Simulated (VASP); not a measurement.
Computed with PBE GGA, VASP's PBE PAW potentials (set 64) (plane waves; VASP).

A VASP calculation is set up with these files.

File POSCAR:
```
Ga31As31Si
1
   11.5222104216     0.0000000000     0.0000000000
    0.0000000000    11.5222104216    -0.0000000000
   -0.0000000000    -0.0000000000    11.5222104216
Ga As Si
31 31 1
Direct
  0.5000000000   0.0000000000   0.0000000000
  0.7500000000   0.2500000000   0.0000000000
  0.7500000000   0.0000000000   0.2500000000
  0.0000000000   0.0000000000   0.0000000000
  0.2500000000   0.2500000000   0.0000000000
  0.5000000000   0.5000000000   0.0000000000
  0.7500000000   0.7500000000   0.0000000000
  0.2500000000   0.0000000000   0.2500000000
  0.5020820000   0.2539260000   0.2471270000
  0.7474550000   0.4967480000   0.2474220000
  0.5000000000   0.0000000000   0.5000000000
  0.7503390000   0.2466400000   0.4969290000
  0.7500000000   0.0000000000   0.7500000000
  0.0000000000   0.5000000000   0.0000000000
  0.2500000000   0.7500000000   0.0000000000
  0.0000000000   0.2500000000   0.2500000000
  0.2500000000   0.5000000000   0.2500000000
  0.5000000000   0.7500000000   0.2500000000
  0.0000000000   0.0000000000   0.5000000000
  0.2500000000   0.2500000000   0.5000000000
  0.7500000000   0.7500000000   0.5000000000
  0.2500000000   0.0000000000   0.7500000000
  0.5000000000   0.2500000000   0.7500000000
  0.7500000000   0.5000000000   0.7500000000
  0.0000000000   0.7500000000   0.2500000000
  0.0000000000   0.5000000000   0.5000000000
  0.2500000000   0.7500000000   0.5000000000
  0.0000000000   0.2500000000   0.7500000000
  0.2500000000   0.5000000000   0.7500000000
  0.5000000000   0.7500000000   0.7500000000
  0.0000000000   0.7500000000   0.7500000000
  0.6250000000   0.1250000000   0.1250000000
  0.8750000000   0.3750000000   0.1250000000
  0.8750000000   0.1250000000   0.3750000000
  0.1250000000   0.1250000000   0.1250000000
  0.3750000000   0.3750000000   0.1250000000
  0.6250000000   0.6250000000   0.1250000000
  0.8750000000   0.8750000000   0.1250000000
  0.3750000000   0.1250000000   0.3750000000
  0.8750000000   0.6250000000   0.3750000000
  0.6250000000   0.1250000000   0.6250000000
  0.8750000000   0.3750000000   0.6250000000
  0.8750000000   0.1250000000   0.8750000000
  0.1250000000   0.6250000000   0.1250000000
  0.3750000000   0.8750000000   0.1250000000
  0.1250000000   0.3750000000   0.3750000000
  0.3750000000   0.6250000000   0.3750000000
  0.6250000000   0.8750000000   0.3750000000
  0.1250000000   0.1250000000   0.6250000000
  0.3750000000   0.3750000000   0.6250000000
  0.6250000000   0.6250000000   0.6250000000
  0.8750000000   0.8750000000   0.6250000000
  0.3750000000   0.1250000000   0.8750000000
  0.6250000000   0.3750000000   0.8750000000
  0.8750000000   0.6250000000   0.8750000000
  0.1250000000   0.8750000000   0.3750000000
  0.1250000000   0.6250000000   0.6250000000
  0.3750000000   0.8750000000   0.6250000000
  0.1250000000   0.3750000000   0.8750000000
  0.3750000000   0.6250000000   0.8750000000
  0.6250000000   0.8750000000   0.8750000000
  0.1250000000   0.8750000000   0.8750000000
  0.4990200000   0.5035860000   0.5020430000
```

**KPOINTS**
```
Automatic
0
G
1 1 1
0 0 0
```

INCAR:
```
! general
SYSTEM   =  Ga31As31Si
PREC     =  Normal
ENCUT    =  400
LREAL    =  Auto
LASPH    =  .True.
ISYM     =  0
NELECT   =  253.0

! electronic loop
EDIFF    =  1E-5
NELM     =  100
NELMIN   =  4
ALGO     =  Fast
LMAXMIX  =  4

! smearing
ISMEAR   =  0
SIGMA    =  0.05

! functional
GGA      =  PE

! spin
ISPIN    =  2
MAGMOM   =  63*0.0476
NUPDOWN  =  3

! ions
IBRION   =  2
NSW      =  70
ISIF     =  2
EDIFFG   =  -0.03

! output
LWAVE    =  .True.
LCHARG   =  .False.
LORBIT   =  10
```

POTCAR, in this order: Ga As Si (PBE.64 set). Program: vasp_gam.

The run wrote:

File OSZICAR:
```
...
RMM:   6    -0.251230535630E+03   -0.25424E-04   -0.24402E-04   675   0.260E-02    0.153E-02
RMM:   7    -0.251230538456E+03   -0.28262E-05   -0.37939E-05   444   0.111E-02
   2 F= -.25123054E+03 E0= -.25121611E+03  d E =-.100291E+00  mag=     3.0000
       N       E                     dE             d eps       ncg     rms          rms(c)
DAV:   1    -0.251241021772E+03   -0.10486E-01   -0.11317E+00   672   0.196E+00    0.408E-01
RMM:   2    -0.251247837952E+03   -0.68162E-02   -0.85453E-02   640   0.515E-01    0.126E-01
RMM:   3    -0.251248968797E+03   -0.11308E-02   -0.12610E-02   655   0.204E-01    0.691E-02
RMM:   4    -0.251249067829E+03   -0.99032E-04   -0.19782E-03   670   0.810E-02    0.410E-02
RMM:   5    -0.251249089567E+03   -0.21738E-04   -0.40618E-04   656   0.377E-02    0.177E-02
RMM:   6    -0.251249100684E+03   -0.11117E-04   -0.10618E-04   567   0.176E-02    0.103E-02
RMM:   7    -0.251249102033E+03   -0.13492E-05   -0.16538E-05   405   0.733E-03
   3 F= -.25124910E+03 E0= -.25123477E+03  d E =-.118854E+00  mag=     3.0000
       N       E                     dE             d eps       ncg     rms          rms(c)
DAV:   1    -0.251261840686E+03   -0.12740E-01   -0.29849E-01   672   0.102E+00    0.212E-01
RMM:   2    -0.251263363673E+03   -0.15230E-02   -0.19852E-02   640   0.256E-01    0.674E-02
RMM:   3    -0.251263648332E+03   -0.28466E-03   -0.32366E-03   659   0.106E-01    0.389E-02
RMM:   4    -0.251263674658E+03   -0.26327E-04   -0.51138E-04   666   0.418E-02    0.256E-02
RMM:   5    -0.251263678632E+03   -0.39738E-05   -0.10918E-04   622   0.202E-02    0.109E-02
RMM:   6    -0.251263681345E+03   -0.27131E-05   -0.27150E-05   423   0.965E-03
   4 F= -.25126368E+03 E0= -.25124935E+03  d E =-.145793E-01  mag=     3.0000
       N       E                     dE             d eps       ncg     rms          rms(c)
DAV:   1    -0.251267535857E+03   -0.38572E-02   -0.45024E-01   656   0.126E+00    0.261E-01
RMM:   2    -0.251269845944E+03   -0.23101E-02   -0.30090E-02   640   0.315E-01    0.830E-02
RMM:   3    -0.251270281204E+03   -0.43526E-03   -0.49253E-03   660   0.130E-01    0.483E-02
RMM:   4    -0.251270321192E+03   -0.39989E-04   -0.77194E-04   666   0.515E-02    0.317E-02
RMM:   5    -0.251270327980E+03   -0.67871E-05   -0.16657E-04   638   0.248E-02    0.135E-02
RMM:   6    -0.251270332397E+03   -0.44179E-05   -0.43052E-05   474   0.119E-02
   5 F= -.25127033E+03 E0= -.25125600E+03  d E =-.212304E-01  mag=     3.0000
       N       E                     dE             d eps       ncg     rms          rms(c)
DAV:   1    -0.251278179926E+03   -0.78519E-02   -0.20326E-01   664   0.823E-01    0.142E-01
RMM:   2    -0.251278976993E+03   -0.79707E-03   -0.93160E-03   640   0.183E-01    0.547E-02
RMM:   3    -0.251279149710E+03   -0.17272E-03   -0.16716E-03   678   0.768E-02    0.357E-02
RMM:   4    -0.251279167769E+03   -0.18058E-04   -0.23111E-04   655   0.301E-02    0.255E-02
RMM:   5    -0.251279171235E+03   -0.34661E-05   -0.62297E-05   532   0.156E-02
   6 F= -.25127917E+03 E0= -.25126481E+03  d E =-.883884E-02  mag=     3.0000
       N       E                     dE             d eps       ncg     rms          rms(c)
DAV:   1    -0.251281776079E+03   -0.26083E-02   -0.78591E-01   640   0.162E+00    0.281E-01
RMM:   2    -0.251284854399E+03   -0.30783E-02   -0.36058E-02   640   0.359E-01    0.108E-01
RMM:   3    -0.251285537848E+03   -0.68345E-03   -0.65571E-03   682   0.152E-01    0.722E-02
RMM:   4    -0.251285605908E+03   -0.68060E-04   -0.87143E-04   658   0.589E-02    0.520E-02
RMM:   5    -0.251285621242E+03   -0.15334E-04   -0.24760E-04   647   0.310E-02    0.226E-02
RMM:   6    -0.251285629225E+03   -0.79827E-05   -0.58658E-05   499   0.151E-02
   7 F= -.25128563E+03 E0= -.25127125E+03  d E =-.152968E-01  mag=     3.0000
       N       E                     dE             d eps       ncg     rms          rms(c)
DAV:   1    -0.251290748045E+03   -0.51268E-02   -0.26434E-01   664   0.947E-01    0.149E-01
RMM:   2    -0.251291754381E+03   -0.10063E-02   -0.11689E-02   640   0.205E-01    0.579E-02
RMM:   3    -0.251291983255E+03   -0.22887E-03   -0.21250E-03   678   0.876E-02    0.415E-02
RMM:   4    -0.251292004865E+03   -0.21609E-04   -0.29575E-04   660   0.347E-02    0.297E-02
RMM:   5    -0.251292008187E+03   -0.33225E-05   -0.85501E-05   615   0.187E-02
   8 F= -.25129201E+03 E0= -.25127761E+03  d E =-.637896E-02  mag=     3.0000
       N       E                     dE             d eps       ncg     rms          rms(c)
DAV:   1    -0.251293319453E+03   -0.13146E-02   -0.11556E-01   656   0.629E-01    0.997E-02
RMM:   2    -0.251293765744E+03   -0.44629E-03   -0.52254E-03   640   0.137E-01    0.393E-02
RMM:   3    -0.251293872210E+03   -0.10647E-03   -0.97152E-04   679   0.591E-02    0.282E-02
RMM:   4    -0.251293882251E+03   -0.10041E-04   -0.13215E-04   614   0.235E-02    0.201E-02
RMM:   5    -0.251293884155E+03   -0.19031E-05   -0.39754E-05   455   0.128E-02
   9 F= -.25129388E+03 E0= -.25127948E+03  d E =-.825493E-02  mag=     3.0000
       N       E                     dE             d eps       ncg     rms          rms(c)
DAV:   1    -0.251289947671E+03    0.39346E-02   -0.46229E-01   640   0.126E+00    0.200E-01
RMM:   2    -0.251291700904E+03   -0.17532E-02   -0.20663E-02   640   0.271E-01    0.770E-02
RMM:   3    -0.251292107144E+03   -0.40624E-03   -0.37696E-03   676   0.117E-01    0.548E-02
RMM:   4    -0.251292147251E+03   -0.40108E-04   -0.53805E-04   666   0.464E-02    0.395E-02
RMM:   5    -0.251292153004E+03   -0.57529E-05   -0.15050E-04   647   0.248E-02    0.157E-02
RMM:   6    -0.251292157343E+03   -0.43389E-05   -0.36066E-05   442   0.119E-02
  10 F= -.25129216E+03 E0= -.25127774E+03  d E =-.652812E-02  mag=     3.0000
       N       E                     dE             d eps       ncg     rms          rms(c)
DAV:   1    -0.251292917693E+03   -0.76469E-03   -0.25987E-01   640   0.942E-01    0.147E-01
RMM:   2    -0.251293878925E+03   -0.96123E-03   -0.11360E-02   640   0.202E-01    0.568E-02
RMM:   3    -0.251294095815E+03   -0.21689E-03   -0.20439E-03   675   0.864E-02    0.383E-02
RMM:   4    -0.251294116735E+03   -0.20921E-04   -0.29397E-04   663   0.345E-02    0.259E-02
RMM:   5    -0.251294120903E+03   -0.41673E-05   -0.79245E-05   609   0.182E-02
  11 F= -.25129412E+03 E0= -.25127971E+03  d E =-.849168E-02  mag=     3.0000
       N       E                     dE             d eps       ncg     rms          rms(c)
DAV:   1    -0.251296279873E+03   -0.21631E-02   -0.57359E-02   672   0.452E-01    0.939E-02
RMM:   2    -0.251296586434E+03   -0.30656E-03   -0.40707E-03   640   0.117E-01    0.322E-02
RMM:   3    -0.251296644029E+03   -0.57595E-04   -0.65791E-04   680   0.468E-02    0.188E-02
RMM:   4    -0.251296644280E+03   -0.25104E-06   -0.77188E-05   614   0.173E-02
  12 F= -.25129664E+03 E0= -.25128224E+03  d E =-.252338E-02  mag=     3.0000
       N       E                     dE             d eps       ncg     rms          rms(c)
DAV:   1    -0.251296982054E+03   -0.33802E-03   -0.24845E-02   720   0.298E-01    0.623E-02
RMM:   2    -0.251297119080E+03   -0.13703E-03   -0.18072E-03   640   0.780E-02    0.222E-02
RMM:   3    -0.251297148706E+03   -0.29626E-04   -0.31289E-04   684   0.320E-02    0.137E-02
RMM:   4    -0.251297149625E+03   -0.91891E-06   -0.36262E-05   456   0.119E-02
  13 F= -.25129715E+03 E0= -.25128275E+03  d E =-.302872E-02  mag=     3.0000
       N       E                     dE             d eps       ncg     rms          rms(c)
DAV:   1    -0.251298196161E+03   -0.10475E-02   -0.43039E-02   672   0.392E-01    0.669E-02
RMM:   2    -0.251298377061E+03   -0.18090E-03   -0.22824E-03   640   0.887E-02    0.233E-02
RMM:   3    -0.251298415826E+03   -0.38764E-04   -0.39249E-04   669   0.370E-02    0.153E-02
RMM:   4    -0.251298418842E+03   -0.30159E-05   -0.53697E-05   496   0.142E-02
  14 F= -.25129842E+03 E0= -.25128404E+03  d E =-.126922E-02  mag=     3.0000
```

File OUTCAR:
```
------------------------ aborting loop because EDIFF is reached ----------------------------------------
  FORCE on cell =-STRESS in cart. coord.  units (eV):
  Direction    XX          YY          ZZ          XY          YZ          ZX
  --------------------------------------------------------------------------------------
  Total       17.5556845     17.6123151     17.6782653     -1.7817397      1.6096771     -1.5879658
  in kB       18.3874262     18.4467398     18.5158145     -1.8661538      1.6859393     -1.6631994
  external PRESSURE =      18.4499935 kB  Pullay stress =       0.0000000 kB
  volume of cell :     1529.70
      direct lattice vectors                 reciprocal lattice vectors
    11.522210422  0.000000000  0.000000000     0.086788903  0.000000000  0.000000000
     0.000000000 11.522210422  0.000000000     0.000000000  0.086788903  0.000000000
     0.000000000  0.000000000 11.522210422     0.000000000  0.000000000  0.086788903
  FREE ENERGIE OF THE ION-ELECTRON SYSTEM (eV)
  ---------------------------------------------------
  free  energy   TOTEN  =      -251.2984188417 eV

  energy  without entropy=     -251.2696560331  energy(sigma->0) =     -251.28403744

 total charge

# of ion       s       p       d       tot
------------------------------------------
    1        1.081   1.116   0.123   2.320
    2        1.087   1.143   0.127   2.358
    3        1.088   1.143   0.127   2.358
    4        1.078   1.134   0.126   2.338
    5        1.090   1.114   0.121   2.325
    6        1.076   1.147   0.127   2.350
    7        1.090   1.114   0.121   2.325
    8        1.090   1.112   0.121   2.323
    9        1.148   0.944   0.090   2.182
   10        1.148   0.945   0.090   2.182
   11        1.076   1.146   0.127   2.349
   12        1.145   0.954   0.091   2.191
   13        1.090   1.114   0.121   2.325
   14        1.081   1.116   0.123   2.320
   15        1.088   1.131   0.126   2.344
   16        1.088   1.143   0.127   2.358
   17        1.090   1.122   0.123   2.335
   18        1.090   1.122   0.123   2.335
   19        1.082   1.116   0.123   2.320
   20        1.090   1.123   0.123   2.335
   21        1.090   1.122   0.123   2.335
   22        1.088   1.132   0.126   2.345
   23        1.090   1.121   0.123   2.334
   24        1.090   1.121   0.123   2.334
   25        1.090   1.112   0.121   2.323
   26        1.076   1.146   0.127   2.349
   27        1.088   1.124   0.123   2.334
   28        1.090   1.113   0.121   2.324
   29        1.088   1.123   0.122   2.334
   30        1.088   1.124   0.123   2.334
   31        1.088   1.132   0.126   2.345
   32        1.220   1.573   0.025   2.818
   33        1.220   1.573   0.025   2.818
   34        1.220   1.573   0.025   2.818
   35        1.214   1.587   0.025   2.826
   36        1.220   1.566   0.025   2.811
   37        1.220   1.566   0.025   2.811
   38        1.214   1.587   0.025   2.826
   39        1.220   1.567   0.025   2.811
   40        1.220   1.567   0.025   2.811
   41        1.220   1.567   0.025   2.812
   42        1.220   1.567   0.025   2.812
   43        1.214   1.587   0.025   2.825
   44        1.217   1.580   0.024   2.822
   45        1.217   1.581   0.024   2.822
   46        1.213   1.593   0.025   2.831
   47        1.221   1.559   0.029   2.809
   48        1.213   1.593   0.025   2.831
   49        1.217   1.581   0.024   2.822
   50        1.221   1.559   0.029   2.809
   51        1.221   1.559   0.029   2.809
   52        1.217   1.581   0.024   2.822
   53        1.217   1.581   0.024   2.822
   54        1.213   1.593   0.025   2.831
   55        1.217   1.581   0.024   2.822
   56        1.222   1.557   0.024   2.803
   57        1.214   1.587   0.025   2.826
   58        1.214   1.587   0.025   2.826
   59        1.222   1.557   0.024   2.803
   60        1.214   1.588   0.025   2.826
   61        1.222   1.558   0.024   2.803
   62        1.213   1.588   0.025   2.826
   63        0.836   0.735   0.000   1.571
--------------------------------------------------
tot         72.444  83.946   4.511 160.901

 magnetization (x)

# of ion       s       p       d       tot
------------------------------------------
    1        0.007   0.007   0.003   0.017
    2        0.034   0.004   0.002   0.040
    3        0.035   0.004   0.002   0.040
    4        0.015   0.004   0.001   0.020
    5        0.018   0.007   0.001   0.025
    6        0.019   0.004   0.001   0.025
    7        0.018   0.006   0.001   0.025
    8        0.018   0.006   0.001   0.025
    9        0.039   0.033   0.001   0.073
   10        0.039   0.032   0.001   0.072
   11        0.020   0.004   0.001   0.025
   12        0.035   0.029   0.001   0.066
   13        0.018   0.006   0.001   0.024
   14        0.008   0.007   0.003   0.017
   15        0.027   0.003   0.001   0.031
   16        0.035   0.004   0.002   0.040
   17        0.039   0.004   0.001   0.044
   18        0.038   0.004   0.001   0.044
...
```
(Selected blocks of OUTCAR.)

### CONTCAR
```
Ga31As31Si
   1.00000000000000
    11.5222104216000005    0.0000000000000000    0.0000000000000000
     0.0000000000000000   11.5222104216000005    0.0000000000000000
     0.0000000000000000    0.0000000000000000   11.5222104216000005
  Ga              As              Si
    31    31     1
Direct
     0.4976226141680593    0.0007668838288334    0.0005979087392763
     0.7505061382367558    0.2493359851101954    0.9977133889487525
     0.7501156025726535    0.9979568937717800    0.2491617293193868
     0.0006342120685998    0.9993205557732214    0.9994206372456379
     0.2508703121196215    0.2490097244669819    0.0004475613599042
     0.4998771320739940    0.5000372389637147    0.9989236230732343
     0.7510214094465733    0.7489587062057825    0.0004146280002370
     0.2510837350747213    0.0009263459431509    0.2492372966633739
     0.5026535550801041    0.2495541147574557    0.2484944647166184
     0.7505893415885800    0.4973606096642909    0.2483416735843501
     0.5000158756544147    0.9991933969380639    0.4992487029039747
     0.7527625137405276    0.2468112043899287    0.4991039436272619
     0.7510857576309011    0.0003495045121486    0.7489868509845523
     0.9992656087702825    0.5023411496029585    0.0006979698565195
     0.2492581618706550    0.7507478707481040    0.0011379796266582
     0.0020501033111776    0.2498116204446818    0.2492566303231754
     0.2510240423177977    0.4998511447282337    0.2527285690748109
     0.5002110074886957    0.7490860145453038    0.2526834234440800
     0.9994905451620835    0.0007206166804846    0.5023459464526789
     0.2511919808492550    0.2529139731058371    0.4994983563449162
     0.7471917820714096    0.7489931262817195    0.4995319543384361
     0.2492278581748814    0.0010690067963654    0.7506569612105870
     0.5003409897344129    0.2530460450550034    0.7490218366727225
     0.7470835981094164    0.4996400604026986    0.7489656690417072
     0.9990099929822488    0.7489197752137853    0.2492425255653140
     0.0006778306930800    0.4997110170486799    0.4991954163082694
     0.2487200482491789    0.7512102396213857    0.5030168953713697
     0.9994854721873913    0.2490299693534498    0.7488600266804570
     0.2487571322219519    0.5031519027770236    0.7510231596650582
     0.4968039429520432    0.7513400857905814    0.7510531189613796
     0.9989912362003419    0.7507279321845344    0.7507231579301599
     0.6277805265944706    0.1245492134210280    0.1242493003031845
     0.8754620686795480    0.3720679039020583    0.1241864077322611
     0.8757929744263721    0.1241541740330331    0.3716313597231230
     0.1255250996069899    0.1246186691576293    0.1245456789824198
     0.3766697376670203    0.3765822303246339    0.1264501985920801
     0.6233680027201390    0.6232054140550383    0.1264289563890114
     0.8753519534868497    0.8743978393729308    0.1244848923081704
     0.3773771629957006    0.1273822371423546    0.3762393537681879
     0.8726207947601481    0.6225928996259005    0.3762315238628991
     0.6232749763135853    0.1263900195948985    0.6232144045365297
     0.8732254323704838    0.3765623569268265    0.6228274198130459
     0.8755440254400554    0.1244551886955683    0.8742693948804955
     0.1257898520753370    0.6246413963788910    0.1262454167990007
     0.3753659710526696    0.8742162065911165    0.1262071914338285
     0.1248962869763248    0.3750410783750068    0.3748792598280004
     0.3777947380367158    0.6223175275460816    0.3814626360097209
     0.6249330351020547    0.8751752295839188    0.3748905693595537
     0.1261290362111818    0.1263001840410139    0.6244033302722971
     0.3779173788783451    0.3816388606798811    0.6220514574687469
     0.6185791595957248    0.6224485386177060    0.6222603579091747
     0.8739533819663946    0.8739838768741460    0.6244326039923225
     0.3753981886685921    0.1262355561194310    0.8739361878570040
     0.6249024308487909    0.3751206021984564    0.8752647072270814
     0.8738678801443699    0.6244936933587740    0.8739461410837432
     0.1244909147008745    0.8754996615544266    0.3752798818577721
     0.1236096599275493    0.6255096834306679    0.6253697022551739
     0.3743314447664893    0.8763336618494771    0.6254205487503030
     0.1245176806317304    0.3754319274883735    0.8753438145487336
     0.3742981880732825    0.6256973859459842    0.8760367544603263
     0.6245621629601926    0.8754538184124675    0.8754322150058331
     0.1250841168671560    0.8749098296066921    0.8749198067323647
     0.5038622046530530    0.4966004203892036    0.4962475202227528
```

The cell is charged, with a uniform compensating background. The supercell is sampled at Γ alone, which is coarse: total energies, pressure and levels can be off, energies of defects by several tenths of an eV.

The cell is a supercell with a defect, built from GaAs (zinc blende): Si_Ga-vac_As, charge -1. NUPDOWN = 3 holds it in a high-spin state with three unpaired electrons. This isn't the ground state: the highest filled spin-up level (3.06 eV) lies above the lowest empty spin-down level (2.63 eV), so the energy and the relaxed geometry belong to an excited spin state.
